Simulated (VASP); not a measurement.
Calculation: PBE GGA, VASP's PBE PAW potentials (set 64) (plane waves; VASP).

VASP input:

### POSCAR
```
InGe63
1
   11.5673955220     0.0000000000     0.0000000000
    0.0000000000    11.5673955220    -0.0000000000
   -0.0000000000    -0.0000000000    11.5673955220
Ge In
63 1
Direct
  0.5000000000   0.0000000000   0.0000000000
  0.6250000000   0.1250000000   0.1250000000
  0.7500000000   0.2500000000   0.0000000000
  0.8750000000   0.3750000000   0.1250000000
  0.7500000000   0.0000000000   0.2500000000
  0.8750000000   0.1250000000   0.3750000000
  0.0000000000   0.0000000000   0.0000000000
  0.1250000000   0.1250000000   0.1250000000
  0.2500000000   0.2500000000   0.0000000000
  0.3750000000   0.3750000000   0.1250000000
  0.5000000000   0.5000000000   0.0000000000
  0.6250000000   0.6250000000   0.1250000000
  0.7500000000   0.7500000000   0.0000000000
  0.8750000000   0.8750000000   0.1250000000
  0.2500000000   0.0000000000   0.2500000000
  0.3750000000   0.1250000000   0.3750000000
  0.5000000000   0.2500000000   0.2500000000
  0.6254120000   0.3791300000   0.3785110000
  0.7500000000   0.5000000000   0.2500000000
  0.8750000000   0.6250000000   0.3750000000
  0.5000000000   0.0000000000   0.5000000000
  0.6250000000   0.1250000000   0.6250000000
  0.7500000000   0.2500000000   0.5000000000
  0.8750000000   0.3750000000   0.6250000000
  0.7500000000   0.0000000000   0.7500000000
  0.8750000000   0.1250000000   0.8750000000
  0.0000000000   0.5000000000   0.0000000000
  0.1250000000   0.6250000000   0.1250000000
  0.2500000000   0.7500000000   0.0000000000
  0.3750000000   0.8750000000   0.1250000000
  0.0000000000   0.2500000000   0.2500000000
  0.1250000000   0.3750000000   0.3750000000
  0.2500000000   0.5000000000   0.2500000000
  0.3759350000   0.6266870000   0.3753570000
  0.5000000000   0.7500000000   0.2500000000
  0.6250000000   0.8750000000   0.3750000000
  0.0000000000   0.0000000000   0.5000000000
  0.1250000000   0.1250000000   0.6250000000
  0.2500000000   0.2500000000   0.5000000000
  0.3760730000   0.3791390000   0.6264630000
  0.6228970000   0.6213810000   0.6265360000
  0.7500000000   0.7500000000   0.5000000000
  0.8750000000   0.8750000000   0.6250000000
  0.2500000000   0.0000000000   0.7500000000
  0.3750000000   0.1250000000   0.8750000000
  0.5000000000   0.2500000000   0.7500000000
  0.6250000000   0.3750000000   0.8750000000
  0.7500000000   0.5000000000   0.7500000000
  0.8750000000   0.6250000000   0.8750000000
  0.0000000000   0.7500000000   0.2500000000
  0.1250000000   0.8750000000   0.3750000000
  0.0000000000   0.5000000000   0.5000000000
  0.1250000000   0.6250000000   0.6250000000
  0.2500000000   0.7500000000   0.5000000000
  0.3750000000   0.8750000000   0.6250000000
  0.0000000000   0.2500000000   0.7500000000
  0.1250000000   0.3750000000   0.8750000000
  0.2500000000   0.5000000000   0.7500000000
  0.3750000000   0.6250000000   0.8750000000
  0.5000000000   0.7500000000   0.7500000000
  0.6250000000   0.8750000000   0.8750000000
  0.0000000000   0.7500000000   0.7500000000
  0.1250000000   0.8750000000   0.8750000000
  0.4995300000   0.4975650000   0.5034080000
```

File KPOINTS:
```
K-points
0
G
  1 1 1
0 0 0
```

INCAR:
```
ALGO  =  Fast
EDIFF  =  1E-5
EDIFFG  =  -0.03
ENCUT  =  400
GGA  =  PE
IBRION  =  2
ISIF  =  2
ISMEAR  =  0
ISYM  =  0
LASPH  =  T
LCHARG  =  F
LMAXMIX  =  4
LREAL  =  Auto
LWAVE  =  T
NELECT  =  256.0
NELM  =  100
NELMIN  =  4
NSW  =  60
PREC  =  Normal
SIGMA  =  0.05
SYSTEM  =  InGe63
```

POTCAR, in this order: Ge In (PBE.64 set). Program: vasp_gam.

The resulting files:

OSZICAR:
```
       N       E                     dE             d eps       ncg     rms          rms(c)
DAV:   1     0.149432553530E+04    0.14943E+04   -0.90397E+04   322   0.111E+03
DAV:   2    -0.733371714748E+02   -0.15677E+04   -0.15056E+04   427   0.196E+02
DAV:   3    -0.269077623809E+03   -0.19574E+03   -0.18755E+03   380   0.690E+01
DAV:   4    -0.276105169712E+03   -0.70275E+01   -0.68928E+01   380   0.135E+01
DAV:   5    -0.276271916248E+03   -0.16675E+00   -0.16527E+00   388   0.188E+00    0.170E+01
RMM:   6    -0.274098495537E+03    0.21734E+01   -0.12028E+00   322   0.180E+00    0.102E+01
RMM:   7    -0.273302280317E+03    0.79622E+00   -0.23171E+00   322   0.276E+00    0.884E-01
RMM:   8    -0.273350912560E+03   -0.48632E-01   -0.16737E-01   326   0.898E-01    0.456E-01
RMM:   9    -0.273366545040E+03   -0.15632E-01   -0.32404E-02   326   0.368E-01    0.206E-01
RMM:  10    -0.273369860021E+03   -0.33150E-02   -0.83991E-03   339   0.156E-01    0.500E-02
RMM:  11    -0.273370051727E+03   -0.19171E-03   -0.18102E-03   340   0.677E-02    0.384E-02
RMM:  12    -0.273370092014E+03   -0.40288E-04   -0.35997E-04   346   0.309E-02    0.105E-02
RMM:  13    -0.273370110253E+03   -0.18239E-04   -0.87994E-05   274   0.139E-02    0.104E-02
RMM:  14    -0.273370112768E+03   -0.25154E-05   -0.14552E-05   194   0.660E-03
   1 F= -.27337011E+03 E0= -.27331840E+03  d E =-.273370E+03
       N       E                     dE             d eps       ncg     rms          rms(c)
DAV:   1    -0.273726705288E+03   -0.35660E+00   -0.76703E+00   356   0.445E+00    0.151E+00
RMM:   2    -0.273766306023E+03   -0.39601E-01   -0.50577E-01   322   0.107E+00    0.457E-01
RMM:   3    -0.273772255553E+03   -0.59495E-02   -0.78431E-02   342   0.431E-01    0.158E-01
RMM:   4    -0.273773233049E+03   -0.97750E-03   -0.12955E-02   341   0.158E-01    0.922E-02
RMM:   5    -0.273773318445E+03   -0.85396E-04   -0.15985E-03   339   0.657E-02    0.350E-02
RMM:   6    -0.273773348553E+03   -0.30108E-04   -0.37236E-04   336   0.291E-02    0.828E-03
RMM:   7    -0.273773354258E+03   -0.57051E-05   -0.58406E-05   238   0.118E-02
   2 F= -.27377335E+03 E0= -.27372288E+03  d E =-.403241E+00
       N       E                     dE             d eps       ncg     rms          rms(c)
DAV:   1    -0.273823009564E+03   -0.49661E-01   -0.42136E+00   340   0.333E+00    0.104E+00
RMM:   2    -0.273843469850E+03   -0.20460E-01   -0.26543E-01   322   0.784E-01    0.312E-01
RMM:   3    -0.273846715779E+03   -0.32459E-02   -0.40529E-02   333   0.314E-01    0.112E-01
RMM:   4    -0.273847399603E+03   -0.68382E-03   -0.80482E-03   347   0.121E-01    0.710E-02
RMM:   5    -0.273847447378E+03   -0.47774E-04   -0.89210E-04   339   0.475E-02    0.323E-02
RMM:   6    -0.273847460135E+03   -0.12757E-04   -0.20480E-04   309   0.222E-02    0.524E-03
RMM:   7    -0.273847463092E+03   -0.29570E-05   -0.33358E-05   221   0.860E-03
   3 F= -.27384746E+03 E0= -.27380016E+03  d E =-.477350E+00
       N       E                     dE             d eps       ncg     rms          rms(c)
DAV:   1    -0.273889825305E+03   -0.42365E-01   -0.93629E-01   338   0.176E+00    0.411E-01
RMM:   2    -0.273894996053E+03   -0.51707E-02   -0.62579E-02   322   0.429E-01    0.127E-01
RMM:   3    -0.273895887410E+03   -0.89136E-03   -0.93890E-03   336   0.168E-01    0.546E-02
RMM:   4    -0.273896020743E+03   -0.13333E-03   -0.15033E-03   340   0.625E-02    0.310E-02
RMM:   5    -0.273896040424E+03   -0.19680E-04   -0.27455E-04   340   0.279E-02    0.126E-02
RMM:   6    -0.273896044139E+03   -0.37155E-05   -0.47314E-05   234   0.115E-02
   4 F= -.27389604E+03 E0= -.27385021E+03  d E =-.485810E-01
       N       E                     dE             d eps       ncg     rms          rms(c)
DAV:   1    -0.273905789581E+03   -0.97492E-02   -0.10222E+00   354   0.182E+00    0.416E-01
RMM:   2    -0.273911357944E+03   -0.55684E-02   -0.67211E-02   322   0.444E-01    0.129E-01
RMM:   3    -0.273912332291E+03   -0.97435E-03   -0.10098E-02   335   0.174E-01    0.564E-02
RMM:   4    -0.273912484171E+03   -0.15188E-03   -0.16630E-03   344   0.652E-02    0.321E-02
RMM:   5    -0.273912504867E+03   -0.20696E-04   -0.28589E-04   338   0.286E-02    0.125E-02
RMM:   6    -0.273912509225E+03   -0.43574E-05   -0.53451E-05   240   0.120E-02
   5 F= -.27391251E+03 E0= -.27386824E+03  d E =-.650461E-01
       N       E                     dE             d eps       ncg     rms          rms(c)
DAV:   1    -0.273920213531E+03   -0.77087E-02   -0.25211E-01   354   0.938E-01    0.178E-01
RMM:   2    -0.273921742655E+03   -0.15291E-02   -0.17819E-02   322   0.240E-01    0.592E-02
RMM:   3    -0.273922017780E+03   -0.27512E-03   -0.26614E-03   333   0.930E-02    0.297E-02
RMM:   4    -0.273922050672E+03   -0.32892E-04   -0.39933E-04   346   0.341E-02    0.143E-02
RMM:   5    -0.273922056112E+03   -0.54400E-05   -0.68567E-05   257   0.146E-02
   6 F= -.27392206E+03 E0= -.27387838E+03  d E =-.954689E-02
       N       E                     dE             d eps       ncg     rms          rms(c)
DAV:   1    -0.273923355112E+03   -0.13044E-02   -0.11896E-01   372   0.643E-01    0.122E-01
RMM:   2    -0.273924079540E+03   -0.72443E-03   -0.83869E-03   322   0.165E-01    0.406E-02
RMM:   3    -0.273924204540E+03   -0.12500E-03   -0.11972E-03   332   0.637E-02    0.206E-02
RMM:   4    -0.273924220098E+03   -0.15558E-04   -0.18630E-04   342   0.236E-02    0.958E-03
RMM:   5    -0.273924222773E+03   -0.26758E-05   -0.31382E-05   217   0.103E-02
   7 F= -.27392422E+03 E0= -.27388094E+03  d E =-.117135E-01
       N       E                     dE             d eps       ncg     rms          rms(c)
DAV:   1    -0.273926074503E+03   -0.18544E-02   -0.80921E-02   340   0.525E-01    0.990E-02
RMM:   2    -0.273926590390E+03   -0.51589E-03   -0.59158E-03   323   0.136E-01    0.333E-02
RMM:   3    -0.273926677799E+03   -0.87409E-04   -0.88537E-04   336   0.530E-02    0.175E-02
RMM:   4    -0.273926685919E+03   -0.81204E-05   -0.12655E-04   320   0.197E-02    0.742E-03
RMM:   5    -0.273926688211E+03   -0.22917E-05   -0.24681E-05   212   0.844E-03
   8 F= -.27392669E+03 E0= -.27388339E+03  d E =-.246544E-02
```

### OUTCAR
```
------------------------ aborting loop because EDIFF is reached ----------------------------------------
  FORCE on cell =-STRESS in cart. coord.  units (eV):
  Direction    XX          YY          ZZ          XY          YZ          ZX
  --------------------------------------------------------------------------------------
  Total       36.1117019     36.0905767     36.1148067      0.1494330      0.0169999      0.0578486
  in kB       37.3810746     37.3592069     37.3842886      0.1546857      0.0175974      0.0598820
  external PRESSURE =      37.3748567 kB  Pullay stress =       0.0000000 kB
  volume of cell :     1547.77
      direct lattice vectors                 reciprocal lattice vectors
    11.567395522  0.000000000  0.000000000     0.086449884  0.000000000  0.000000000
     0.000000000 11.567395522  0.000000000     0.000000000  0.086449884  0.000000000
     0.000000000  0.000000000 11.567395522     0.000000000  0.000000000  0.086449884
 POSITION                                       TOTAL-FORCE (eV/Angst)
 -----------------------------------------------------------------------------------
      5.78446      0.00150      0.00233        -0.002246      0.000432     -0.005341
      7.23810      1.43461      1.43752         0.009886     -0.008169     -0.007221
      8.67349      2.89243     11.56493         0.007802     -0.005373     -0.006032
     10.13337      4.32827      1.43492         0.003251     -0.006367      0.002546
      8.67298     11.56148      2.89578         0.009152     -0.014935     -0.000182
     10.13411      1.43370      4.32815         0.004862     -0.000967     -0.005115
      0.00006      0.00025     11.56721         0.000596     -0.002199      0.000797
      1.44282      1.44289      1.44258         0.010085      0.007781      0.010072
      2.89660      2.89473      0.00759        -0.006151     -0.007107      0.007425
      4.34864      4.34628      1.44206        -0.003564      0.001433      0.006272
      5.78332      5.78286      0.00107         0.001799      0.004098     -0.008108
      7.22107      7.22113      1.43730         0.004589      0.004362      0.012959
      8.67336      8.67384      0.00443         0.006494      0.005942      0.009465
     10.12481     10.12473      1.44267        -0.005250     -0.007334      0.007694
      2.89647      0.00857      2.89646        -0.008888      0.014520     -0.007896
      4.34891      1.44357      4.34757        -0.003493      0.009196      0.001679
      5.78306      2.87713      2.87655         0.011303     -0.012957     -0.008930
      7.31586      4.26321      4.26063        -0.008180     -0.003993      0.003501
      8.69764      5.79315      2.87108         0.001359     -0.015062     -0.002920
     10.12797      7.22260      4.34820        -0.009719      0.001714     -0.003617
      5.78371      0.00061      5.78277         0.000761     -0.002257      0.002604
      7.22005      1.43987      7.21973         0.001257      0.014497      0.001563
      8.69756      2.87160      5.79051         0.002791      0.000556     -0.013503
     10.13107      4.34537      7.22125        -0.012297     -0.001935      0.001697
      8.67205      0.00589      8.67168         0.005673      0.016115      0.007167
     10.12449      1.44201     10.12446        -0.009589      0.008161     -0.006996
     11.56704      5.78406      0.00381        -0.002251     -0.000276     -0.005924
      1.43422      7.23810      1.43586        -0.007546      0.011831     -0.005855
      2.89285      8.67499     11.56548        -0.003971      0.004822     -0.008824
      4.32858     10.13577      1.43447        -0.006457      0.006292      0.001750
      0.00684      2.89534      2.89549         0.008832     -0.007037     -0.005338
      1.44116      4.34751      4.34658         0.010974     -0.002103      0.001367
      2.87343      5.77926      2.87239        -0.002167      0.011942     -0.003784
      4.25633      7.31785      4.25414        -0.004941     -0.004645      0.000304
      5.79276      8.69887      2.86916        -0.017543     -0.003126      0.003547
      7.22218     10.12688      4.34878        -0.000023     -0.009979     -0.003339
     11.56641     11.56695      5.78426         0.000119      0.003851     -0.005078
      1.43434      1.43291      7.23779        -0.007502     -0.005525      0.007301
      2.87248      2.87389      5.78098        -0.013438     -0.011868      0.006041
      4.24377      4.25446      7.32868         0.003854     -0.001237     -0.007559
      7.31282      7.30863      7.32361         0.003733      0.003104     -0.005652
      8.69227      8.69140      5.78286         0.007740      0.009576      0.008043
     10.13130     10.13320      7.23734         0.005606      0.007667      0.011215
      2.89433     11.56230      8.67293        -0.001529     -0.013881      0.006589
      4.32865      1.43275     10.13451        -0.004075     -0.001766      0.006552
      5.78997      2.87072      8.69844        -0.010459     -0.004063      0.005726
      7.22152      4.34466     10.13120         0.000963     -0.002614     -0.013249
      8.70043      5.77346      8.70124        -0.000888      0.011639     -0.002412
     10.13567      7.23921     10.13508         0.005991      0.008066      0.006213
     11.56294      8.67367      2.89546        -0.016028      0.008916     -0.000879
      1.43375     10.13594      4.32831        -0.001560      0.007586     -0.006841
      0.00044      5.78372      5.78262        -0.000753      0.001278      0.003065
      1.43713      7.22308      7.21941         0.012023      0.000576      0.004749
      2.87027      8.69914      5.79030         0.003934     -0.003651     -0.017296
      4.34721     10.12898      7.22103        -0.000005     -0.011648      0.001650
     11.56382      2.89246      8.67364        -0.007662     -0.002641      0.008064
      1.43079      4.32724     10.13796         0.000579     -0.007294      0.009839
      2.86365      5.79612      8.70411        -0.000926     -0.013429      0.000958
      4.34593      7.22313     10.13212        -0.005151      0.002252     -0.010605
      5.77690      8.69789      8.69956         0.008944      0.001074      0.005242
      7.23896     10.13601     10.13483         0.008211      0.006728      0.004534
      0.00363      8.67465      8.67224         0.012034      0.004440      0.004476
      1.44241     10.12469     10.12425         0.005663     -0.006319     -0.004967
      5.77167      5.78223      5.79779         0.003389      0.001309      0.000798
 -----------------------------------------------------------------------------------
    total drift:                               -0.002340     -0.008304      0.053055
  FREE ENERGIE OF THE ION-ELECTRON SYSTEM (eV)
  ---------------------------------------------------
  free  energy   TOTEN  =      -273.9266882112 eV

  energy  without entropy=     -273.8400948315  energy(sigma->0) =     -273.88339152

 reached required accuracy - stopping structural energy minimisation
```
(Selected blocks of OUTCAR.)

**CONTCAR**
```
InGe63
   1.00000000000000
    11.5673955220000000    0.0000000000000000    0.0000000000000000
     0.0000000000000000   11.5673955220000000    0.0000000000000000
     0.0000000000000000    0.0000000000000000   11.5673955220000000
  Ge              In
    63     1
Direct
     0.5000656524309937    0.0001300218451658    0.0002014489020330
     0.6257328126276746    0.1240219111531113    0.1242738187737262
     0.7498220823492714    0.2500498396190973    0.9997870048285499
     0.8760290078940375    0.3741782484685061    0.1240484325087774
     0.7497781225753042    0.9994883407693924    0.2503398214988488
     0.8760922200572366    0.1239432113229811    0.3741684767950602
     0.0000052796553987    0.0000214764308157    0.9999837482997137
     0.1247319546863546    0.1247372799106611    0.1247111336250425
     0.2504107122673029    0.2502493166998818    0.0006563210018009
     0.3759394744483905    0.3757352866610775    0.1246656313315895
     0.4999675803758576    0.4999275437071568    0.0000924581346969
     0.6242610531753551    0.6242658299475625    0.1242540271490078
     0.7498109135957189    0.7498527144894778    0.0003831491451702
     0.8752886548458814    0.8752817747310001    0.1247190494299650
     0.2503994633614307    0.0007405748204786    0.2503984383175196
     0.3759629090819613    0.1247960965727337    0.3758469513028161
     0.4999446789544571    0.2487278889139622    0.2486773983747821
     0.6324550491797321    0.3685538363624298    0.3683313521550795
     0.7519101962965850    0.5008172692397072    0.2482045132890953
     0.8755617348631101    0.6243929192360623    0.3759009769210915
     0.5000010561833905    0.0000523640043705    0.4999199787879463
     0.6241726583755899    0.1244765526947029    0.6241445277845500
     0.7519031276191813    0.2482491973669893    0.5005891174042967
     0.8758300964436759    0.3756569580486023    0.6242758053437770
     0.7496979101163089    0.0005090045574063    0.7496659412182765
     0.8752605995005223    0.1246612633215463    0.8752582879225164
     0.9999690458017513    0.5000313708482595    0.0003293912035809
     0.1239880489988865    0.6257325676432396    0.1241297052375097
     0.2500866602624996    0.7499522833947798    0.9998346230072745
     0.3742050755359984    0.8762363533455416    0.1240099206422761
     0.0005911718285368    0.2503015160917567    0.2503145619277651
     0.1245878087846555    0.3758421407088648    0.3757611032258388
     0.2484073115696479    0.4996166857176971    0.2483176683862535
     0.3679589854432557    0.6326276579331451    0.3677701441584362
     0.5007835881187959    0.7520163148980941    0.2480381953910601
     0.6243569810311466    0.8754673162072482    0.3759519196063535
     0.9999144031776633    0.9999616806218850    0.5000482351505889
     0.1239982994188394    0.1238750941121699    0.6257057096309331
     0.2483258156048488    0.2484471696133184    0.4997647045101379
     0.3668733709755501    0.3677975750852412    0.6335636016525406
     0.6321924436158628    0.6318300694576180    0.6331248063223028
     0.7514459766393992    0.7513701683167047    0.4999272433548245
     0.8758496569424787    0.8760135851369543    0.6256676326139619
     0.2502148474479022    0.9995595139679992    0.7497738410431924
     0.3742109067350596    0.1238614844770360    0.8761272858099305
     0.5005426596763227    0.2481733109556316    0.7519789039959307
     0.6242995997842805    0.3755957549471187    0.8758410907183027
     0.7521508254489029    0.4991151461943459    0.7522211938957863
     0.8762271176599044    0.6258288387752180    0.8761763580384069
     0.9996147368201679    0.7498380461162182    0.2503123726870121
     0.1239474099477476    0.8762506615117953    0.3741816950791231
     0.0000382001440673    0.5000021795789408    0.4999064143858958
     0.1242395577618437    0.6244340971935466    0.6241172550669085
     0.2481347529833702    0.7520398398080477    0.5005706315602840
     0.3758160743522828    0.8756494090918506    0.6242570514017689
     0.9996908062661563    0.2500528679213716    0.7498353306569634
     0.1236917054187816    0.3740890403050804    0.8764253225115590
     0.2475624721134046    0.5010743239836253    0.7524694069644603
     0.3757055736525619    0.6244390873624682    0.8759204164638625
     0.4994125501324319    0.7519317080961899    0.7520760457506990
     0.6258071680112842    0.8762568762801141    0.8761552804339952
     0.0003141429262190    0.7499221771983547    0.7497144090106769
     0.1246962746621701    0.8752786508098829    0.8752398704361720
     0.4989599733445947    0.4998727153977713    0.5012178478217100
```

The cell is charged, with a uniform compensating background. The supercell is sampled at Γ alone, which is coarse: total energies, pressure and levels can be off, energies of defects by several tenths of an eV.

The cell is a supercell with a defect, built from Ge (diamond): In_Ge, charge -1. The run is not spin-polarised, so no state with unpaired spins was tried. PBE closes germanium's gap in this cell: three levels at the Fermi energy hold about 1.3 electrons each, so the result is a metallic state, not the closed-shell acceptor with a filled valence band expected in semiconducting Ge.
